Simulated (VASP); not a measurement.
OSZICAR of a VASP run on AlSb (relaxed from the zinc blende structure, space group F-43m):

OSZICAR:
```
       N       E                     dE             d eps       ncg     rms          rms(c)
DAV:   1     0.141575650381E+02    0.14158E+02   -0.26467E+03   464   0.692E+02
DAV:   2    -0.847489230066E+01   -0.22632E+02   -0.22196E+02   576   0.868E+01
DAV:   3    -0.898800316709E+01   -0.51311E+00   -0.51311E+00   648   0.163E+01
DAV:   4    -0.899089202920E+01   -0.28889E-02   -0.28889E-02   656   0.152E+00
DAV:   5    -0.899090270534E+01   -0.10676E-04   -0.10676E-04   600   0.838E-02    0.332E+00
DAV:   6    -0.890030414284E+01    0.90599E-01   -0.10835E-01   552   0.151E+00    0.203E+00
DAV:   7    -0.886739732693E+01    0.32907E-01   -0.10084E-01   544   0.159E+00    0.435E-01
DAV:   8    -0.886722189884E+01    0.17543E-03   -0.63301E-03   480   0.472E-01    0.103E-01
DAV:   9    -0.886735381717E+01   -0.13192E-03   -0.36830E-04   608   0.135E-01    0.249E-02
DAV:  10    -0.886736063501E+01   -0.68178E-05   -0.10244E-05   664   0.200E-02    0.147E-02
DAV:  11    -0.886737114523E+01   -0.10510E-04   -0.14217E-05   520   0.264E-02    0.332E-03
DAV:  12    -0.886737119225E+01   -0.47016E-07   -0.29328E-07   408   0.341E-03
   1 F= -.70363887E+01 E0= -.70363887E+01  d E =-.703639E+01
       N       E                     dE             d eps       ncg     rms          rms(c)
DAV:   1    -0.886166408065E+01    0.57071E-02   -0.53385E+00   568   0.127E+01    0.203E+00
DAV:   2    -0.872130289584E+01    0.14036E+00   -0.22492E-01   536   0.282E+00    0.114E+00
DAV:   3    -0.866814204205E+01    0.53161E-01   -0.16498E-01   512   0.192E+00    0.349E-01
DAV:   4    -0.866652755623E+01    0.16145E-02   -0.51918E-03   512   0.518E-01    0.319E-01
DAV:   5    -0.866597934606E+01    0.54821E-03   -0.56496E-04   640   0.143E-01    0.125E-01
DAV:   6    -0.866595176212E+01    0.27584E-04   -0.40800E-05   576   0.437E-02    0.193E-02
DAV:   7    -0.866595295058E+01   -0.11885E-05   -0.30736E-06   560   0.120E-02    0.814E-03
DAV:   8    -0.866595303550E+01   -0.84921E-07   -0.30848E-07   288   0.366E-03
   2 F= -.70663808E+01 E0= -.70663808E+01  d E =-.299922E-01
       N       E                     dE             d eps       ncg     rms          rms(c)
DAV:   1    -0.883882190859E+01   -0.17287E+00   -0.91062E-01   592   0.506E+00    0.819E-01
DAV:   2    -0.881365679619E+01    0.25165E-01   -0.45822E-02   544   0.129E+00    0.482E-01
DAV:   3    -0.880440832753E+01    0.92485E-02   -0.29368E-02   536   0.804E-01    0.126E-01
DAV:   4    -0.880406428882E+01    0.34404E-03   -0.93971E-04   512   0.214E-01    0.118E-01
DAV:   5    -0.880395107591E+01    0.11321E-03   -0.14214E-04   640   0.673E-02    0.417E-02
DAV:   6    -0.880394997387E+01    0.11020E-05   -0.56855E-06   504   0.174E-02    0.777E-03
DAV:   7    -0.880395031873E+01   -0.34487E-06   -0.61148E-07   496   0.534E-03
   3 F= -.71094528E+01 E0= -.71094528E+01  d E =-.730641E-01
```

Which electronic solver shows in the log?

It is blocked Davidson (ALGO = Normal, or the opening steps of other solvers). The INCAR had ALGO = Normal.

Can the final energy be trusted as converged?

The run converged. It stopped with EDIFF = 1E-6, NELM = 100, NSW = 40 and EDIFFG = -0.02 after 3 ionic steps (PBEsol GGA, plane waves, VASP's PBE PAW potentials (set 64)). Energy and stress use the plane-wave basis of the starting cell.

The structure was generated: AlSb was put into the zinc blende type (F-43m), its known phase at ambient pressure. This run relaxes it under an external pressure of 5 GPa, so F in the log is the enthalpy E + PV, while the DAV lines give the energy E. Symmetry was kept, so distortions that lower it aren't found.
